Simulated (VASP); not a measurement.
# TaGaS2N (an interface model) in VASP: relaxation of the atoms with PBE+D4

Aim: the relaxation of the atoms of TaGaS2N (an interface model) with PBE+D4.

Everything below comes from runs of VASP 6.6.1. Logs are shortened: lines on timing, memory, paths and dates and some standing lists are left out, and cuts for length are marked.

## Step 1: The cell of the first run

The cell holds layers of an interface, 5 atoms: a = 3.259 Å, b = 3.259 Å, c = 21.320 Å, α = 90.00°, β = 90.00°, γ = 120.00°.

## Step 2: Relaxation of the atoms, PBE+D4

INCAR

```
SYSTEM = TaGaS2N
ALGO = Normal
DIPOL = 0.5 0.5 0.514
EDIFF = 1E-7
EDIFFG = -0.006
ENCUT = 520
GGA = PE
GGA_COMPAT = .False.
IBRION = 2
IDIPOL = 3
ISIF = 2
ISMEAR = 0
IVDW = 13
LASPH = .True.
LCHARG = .False.
LDIPOL = .True.
LREAL = .False.
LWAVE = .False.
NELM = 120
NELMDL = -8
NELMIN = 4
NSW = 90
PREC = Accurate
SIGMA = 0.04
```

KPOINTS

```
k-points
0
Gamma
  12 12 1
  0 0 0
```

POSCAR

```
TaGaS2N
1.0
    3.2593666579      0.0000000000      0.0000000000
   -1.6296833289      2.8226942861      0.0000000000
    0.0000000000      0.0000000000     21.3200000000
S Ta Ga N
2 1 1 1
Selective dynamics
Direct
    0.6666670000      0.3333330000      0.3517823640  F F T
    0.6666670000      0.3333330000      0.4981238274  T T T
    0.3333330000      0.6666670000      0.4249530957  T T T
    0.0000000000      0.0000000000      0.6482176360  F F T
    0.3333330000      0.6666670000      0.6482176360  T T T
```

Potentials or basis: VASP PAW PBE potentials, release 64 (S, Ta_pv, Ga_d, N).

Started as:

```bash
$ cat potpaw_PBE.64/S/POTCAR potpaw_PBE.64/Ta_pv/POTCAR potpaw_PBE.64/Ga_d/POTCAR potpaw_PBE.64/N/POTCAR > POTCAR
$ mpirun -np 1 vasp_std > vasp.out
```

OUTCAR:

```text
SYSTEM = TaGaS2N
   EDIFF = 1E-7
   EDIFFG = -0.006
   ENCUT = 520
   GGA = PE
   IBRION = 2
   ISIF = 2
   ISMEAR = 0
   IVDW = 13
   LASPH = .True.
   LREAL = .False.
   NELM = 120
   NELMDL = -8
   NELMIN = 4
   NSW = 90
   PREC = Accurate

 ion  position               nearest neighbor table
   1  0.667  0.333  0.352-   3 2.44   3 2.44   3 2.44
   2  0.667  0.333  0.498-   3 2.44   3 2.44   3 2.44
   3  0.333  0.667  0.425-   1 2.44   2 2.44   1 2.44   2 2.44   1 2.44   2 2.44
   4  0.000  0.000  0.648-   5 1.88   5 1.88   5 1.88
   5  0.333  0.667  0.648-   4 1.88   4 1.88   4 1.88

  LATTYP: Found a hexagonal cell.
 ALAT       =     3.2593666579
 C/A-ratio  =     6.5411480934

  Lattice vectors:

 A1 = (   3.2593666579,   0.0000000000,   0.0000000000)
 A2 = (  -1.6296833289,   2.8226942861,   0.0000000000)
 A3 = (   0.0000000000,   0.0000000000,  21.3200000000)

Analysis of symmetry for initial positions (statically):
=====================================================================
 Subroutine PRICEL returns:
 Original cell was already a primitive cell.

 Routine SETGRP: Setting up the symmetry group for a
 hexagonal supercell.

 Subroutine GETGRP returns: Found  6 space group operations
 (whereof  6 operations were pure point group operations)
 out of a pool of 24 trial point group operations.

The static configuration has the point symmetry C_3v.

Analysis of symmetry for dynamics (positions and initial velocities):
=====================================================================
 Subroutine PRICEL returns:
 Original cell was already a primitive cell.

 Routine SETGRP: Setting up the symmetry group for a
 hexagonal supercell.

 Subroutine GETGRP returns: Found  6 space group operations
 (whereof  6 operations were pure point group operations)
 out of a pool of 24 trial point group operations.

The dynamic configuration has the point symmetry C_3v.

Analysis of constrained symmetry for selective dynamics:
=====================================================================
 Subroutine PRICEL returns:
 Original cell was already a primitive cell.

 Routine SETGRP: Setting up the symmetry group for a
 hexagonal supercell.

 Subroutine GETGRP returns: Found  6 space group operations
 (whereof  6 operations were pure point group operations)
 out of a pool of 24 trial point group operations.

The constrained configuration has the point symmetry C_3v.

 Subroutine INISYM returns: Found  6 space group operations
 (whereof  6 operations are pure point group operations),
 and found     1 'primitive' translations

----------------------------------------------------------------------------------------

                                     Primitive cell

  volume of cell :     196.1482

  direct lattice vectors                    reciprocal lattice vectors
     3.259366658  0.000000000  0.000000000     0.306808072  0.177135725  0.000000000
    -1.629683329  2.822694286  0.000000000     0.000000000  0.354271451  0.000000000
     0.000000000  0.000000000 21.320000000     0.000000000  0.000000000  0.046904315

  length of vectors
     3.259366658  3.259366623 21.320000000     0.354271447  0.354271451  0.046904315

  position of ions in fractional coordinates (direct lattice)
     0.666667000  0.333333000  0.351782364
     0.666667000  0.333333000  0.498123827
     0.333333000  0.666667000  0.424953096
     0.000000000  0.000000000  0.648217636
     0.333333000  0.666667000  0.648217636

  ion indices of the primitive-cell ions
   primitive index   ion index
                 1           1
                 2           2
                 3           3
                 4           4
                 5           5

----------------------------------------------------------------------------------------

 KPOINTS: k-points

Automatic generation of k-mesh.
 Grid dimensions read from file:
 generate k-points for:   12   12    1

 Generating k-lattice:

  Cartesian coordinates                     Fractional coordinates (reciprocal lattice)
     0.025567339  0.014761310  0.000000000     0.083333333  0.000000000  0.000000000
     0.000000000  0.029522621  0.000000000     0.000000000  0.083333333  0.000000000
     0.000000000  0.000000000  0.046904315     0.000000000  0.000000000  1.000000000

  Length of vectors
     0.029522621  0.029522621  0.046904315

  Shift w.r.t. Gamma in fractional coordinates (k-lattice)
     0.000000000  0.000000000  0.000000000

 Subroutine IBZKPT returns following result:
 ===========================================

 Found     19 irreducible k-points:

 Following reciprocal coordinates:
            Coordinates               Weight
  0.000000  0.000000  0.000000      1.000000
  0.083333  0.000000  0.000000      6.000000
  0.166667  0.000000  0.000000      6.000000
  0.250000 -0.000000  0.000000      6.000000
  0.333333  0.000000  0.000000      6.000000
  0.416667  0.000000  0.000000      6.000000
[... 11 lines left out ...]
  0.333333  0.250000  0.000000     12.000000
  0.333333  0.333333  0.000000      2.000000
   k-points           NKPTS =     19   k-points in BZ     NKDIM =     19   number of bands    NBANDS=     24
   number of dos      NEDOS =    301   number of ions     NIONS =      5
   total plane-waves  NPLWV =  92160
   dimension x,y,z NGX =    24 NGY =   24 NGZ =  160
   dimension x,y,z NGXF=    48 NGYF=   48 NGZF=  320
   ions per type =               2   1   1   1
   NGX,Y,Z   is equivalent  to a cutoff of  12.24, 12.24, 12.48 a.u.
   NGXF,Y,Z  is equivalent  to a cutoff of  24.48, 24.48, 24.95 a.u.
 SYSTEM =  TaGaS2N
   PREC   = accura    normal or accurate (medium, high low for compatibility)
   ISTART =      0    job   : 0-new  1-cont  2-samecut
   ICHARG =      2    charge: 1-file 2-atom 10-const
   ISPIN  =      1    spin polarized calculation?
   LNONCOLLINEAR =      F non collinear calculations
   LSORBIT =      F    spin-orbit coupling
   LASPH  =      T    aspherical Exc in radial PAW
   ENCUT  =  520.0 eV  38.22 Ry    6.18 a.u.   6.06  6.06 39.64*2*pi/ulx,y,z
   NELM   =    120;   NELMIN=  4; NELMDL= -8     # of ELM steps
   EDIFF  = 0.1E-06   stopping-criterion for ELM
   LREAL  =      F    real-space projection
   EDIFFG = -.6E-02   stopping-criterion for IOM
   NSW    =     90    number of steps for IOM
   IBRION =      2    ionic relax: 0-MD 1-quasi-New 2-CG
   NFREE  =      1    steps in history (QN), initial steepest desc. (CG)
   ISIF   =      2    stress and relaxation
   ISYM   =      2    0-nonsym 1-usesym 2-fastsym
   POTIM  = 0.5000    time-step for ionic-motion
   TEBEG  =    0.0;   TEEND  =   0.0 temperature during run
   PSTRESS=    0.0 pullay stress
   NELECT =      41.0000    total number of electrons
   NUPDOWN=      -1.0000    fix difference up-down
   EMIN   =  10.00;   EMAX   =-10.00  energy-range for DOS
   EFERMI =   0.00;   METHOD = LEGACY
   ISMEAR =     0;   SIGMA  =   0.04  broadening in eV -4-tet -1-fermi 0-gaus
   EFERMI_NEDOS =   21; number of points for ismear=-14 and -15
   IALGO  =     38    algorithm
   IMIX   =      4    mixing-type and parameters
     AMIX     =   0.40;   BMIX     =  1.00
     AMIX_MAG =   1.60;   BMIX_MAG =  1.00
  volume/ion in A,a.u.               =      39.23       264.73
  Fermi-wavevector in a.u.,A,eV,Ry     =   0.971571  1.836004 12.843231  0.943951
  Thomas-Fermi vector in A             =   2.101799
   LORBIT       =      0    0 simple, 1 ext, 2 COOP (PROOUT), +10 PAW based schemes
   GGA     = PE    functional components
   LHFCALC =     F    Hartree Fock is set to
   AEXX    =    0.0000 exact exchange contribution
   IVDW    =    13    specifies the selected vdW correction
   LEPSILON=     F    determine dielectric tensor
   LRPA    =     F    only Hartree local field effects (RPA)
 conjugate gradient relaxation of ions
 non-spin polarized calculation
 Gauss-broadening in eV      SIGMA  =   0.04
  energy-cutoff  :      520.00
  volume of cell :      196.15
 maximum number of plane-waves:      5358
   NGX = 13   NGY = 13   NGZ = 79

 dipolmoment           0.000000      0.000000      0.007487 electrons x Angstroem

--------------------------------------- Ionic step        1  -------------------------------------------

 number of electron      40.9999991 magnetization

 Free energy of the ion-electron system (eV)
  ---------------------------------------------------
  ext. energy  EPLUGINS =         0.00000000
  ---------------------------------------------------
  free energy    TOTEN  =       -34.56954333 eV

  energy without entropy =      -34.56821104  energy(sigma->0) =      -34.56887718

------------------------ aborting loop because EDIFF is reached ----------------------------------------

  DFT-D4 for vdW energy calculation

  Edisp (eV):   -1.31771

  FORCE on cell =-STRESS in cart. coord.  units (eV):
  Direction    XX          YY          ZZ          XY          YZ          ZX
  --------------------------------------------------------------------------------------
  -------------------------------------------------------------------------------------
  Total       0.13128     0.13128     1.11070     0.00000    -0.00000    -0.00000
  in kB       1.07235     1.07235     9.07238     0.00000    -0.00000    -0.00000
  external pressure =        3.74 kB  Pullay stress =        0.00 kB
[... 106 lines left out ...]
  FREE ENERGIE OF THE ION-ELECTRON SYSTEM (eV)
  ---------------------------------------------------
  free  energy   TOTEN  =       -35.9004101456 eV

  energy  without entropy=      -35.8987759351  energy(sigma->0) =      -35.89959304

[... ionic steps 4 to 20 ...]

--------------------------------------- Ionic step       21  -------------------------------------------

 number of electron      41.0000004 magnetization

------------------------ aborting loop because EDIFF is reached ----------------------------------------

  DFT-D4 for vdW energy calculation

  Edisp (eV):   -1.33683
[... 75 lines left out ...]
  energy  without entropy=      -35.9040817230  energy(sigma->0) =      -35.90486843

--------------------------------------- Ionic step       23  -------------------------------------------

 number of electron      41.0000004 magnetization

 dipolmoment           0.000000      0.000000     -0.023852 electrons x Angstroem

 Free energy of the ion-electron system (eV)
  ---------------------------------------------------
  ext. energy  EPLUGINS =         0.00000000
  ---------------------------------------------------
  free energy    TOTEN  =       -34.56884677 eV

  energy without entropy =      -34.56726510  energy(sigma->0) =      -34.56805594

 E-fermi :  -1.3743     XC(G=0):  -5.0520

 val. band max:       -1.3786865615   @ k =   0.3333   0.3333   0.0000
 cond. band min:      -1.2518274116   @ k =   0.3333   0.1667   0.0000
 fundamental gap:      0.1268591498
 Fermi energy:        -1.3742921406

 k-point     1 :       0.0000    0.0000    0.0000
  band No.  band energies     occupation
      1     -35.7374      2.00000
      2     -35.5755      2.00000
      3     -35.5755      2.00000
      4     -16.4835      2.00000
      5     -15.5358      2.00000
      6     -14.7922      2.00000
[... 502 lines left out ...]
     23       2.3166      0.00000
     24       3.5068      0.00000

------------------------ aborting loop because EDIFF is reached ----------------------------------------

 vacuum level on the upper side and lower side of the slab       (xc-potential included)        -0.241         0.217

  DFT-D4 for vdW energy calculation

  Edisp (eV):   -1.33681

  FORCE on cell =-STRESS in cart. coord.  units (eV):
  Direction    XX          YY          ZZ          XY          YZ          ZX
  --------------------------------------------------------------------------------------
  -------------------------------------------------------------------------------------
  Total      -0.34213    -0.34213    -0.07217    -0.00000     0.00000     0.00000
  in kB      -2.79460    -2.79460    -0.58950    -0.00000     0.00000     0.00000
  external pressure =       -2.06 kB  Pullay stress =        0.00 kB
[... 20 lines left out ...]
  FREE ENERGIE OF THE ION-ELECTRON SYSTEM (eV)
  ---------------------------------------------------
  free  energy   TOTEN  =       -35.9056596649 eV

  energy  without entropy=      -35.9040779921  energy(sigma->0) =      -35.90486883

 reached required accuracy - stopping structural energy minimisation

 vacuum level on the upper side and lower side of the slab         4.063         4.533
```

Run time: 25 min. Hardware: 1 thread of Intel Xeon Platinum 8259CL at 2.50GHz (Skylake/Cascade Lake), shared host; peak memory 0.38 GiB.

Results:

- Free energy: -35.9057 eV
- Energy gained by relaxing: 3.7 meV/atom
- Ionic steps: 23
- Band gap on the k mesh: zero (an odd number of electrons rules out a gap without spin polarisation)
- Dispersion energy per atom: -0.267 eV

The path:
```tsv
step	energy change (eV)	largest force on free atoms (eV/Å)	pressure (GPa)
1	0.0000	0.4725	0.37
2	-0.0129	0.1195	-0.22
3	-0.0132	0.1130	-0.31
4	-0.0140	0.0822	-0.30
5	-0.0143	0.0967	-0.29
6	-0.0144	0.1209	-0.29
7	-0.0148	0.0395	-0.28
8	-0.0148	0.0431	-0.28
9	-0.0149	0.0416	-0.28
10	-0.0153	0.0371	-0.27
11	-0.0159	0.0279	-0.27
12	-0.0169	0.0275	-0.25
13	-0.0180	0.0417	-0.23
14	-0.0182	0.0598	-0.21
15	-0.0182	0.0466	-0.21
16	-0.0184	0.0310	-0.19
17	-0.0184	0.0283	-0.19
18	-0.0184	0.0257	-0.18
19	-0.0184	0.0263	-0.18
20	-0.0184	0.0341	-0.21
21	-0.0184	0.0091	-0.19
22	-0.0184	0.0088	-0.20
23	-0.0184	0.0027	-0.21
```

Final structure:
```
S Ta Ga N
1.0
     3.25937    0.00000    0.00000
    -1.62968    2.82269    0.00000
     0.00000    0.00000   21.32000
S Ta Ga N
2 1 1 1
Direct
  0.66667 0.33333 0.35292
  0.66667 0.33333 0.50148
  0.33333 0.66667 0.42727
  0.00000 0.00000 0.64380
  0.33333 0.66667 0.64582
```

Caveat: spin-orbit coupling is left out, which moves the levels of the heavy elements; an odd number of electrons without spin polarisation forces a metal; a magnetic or distorted state may lie lower.

The gap in the log of VASP goes by the Fermi energy; the results here count the filled bands.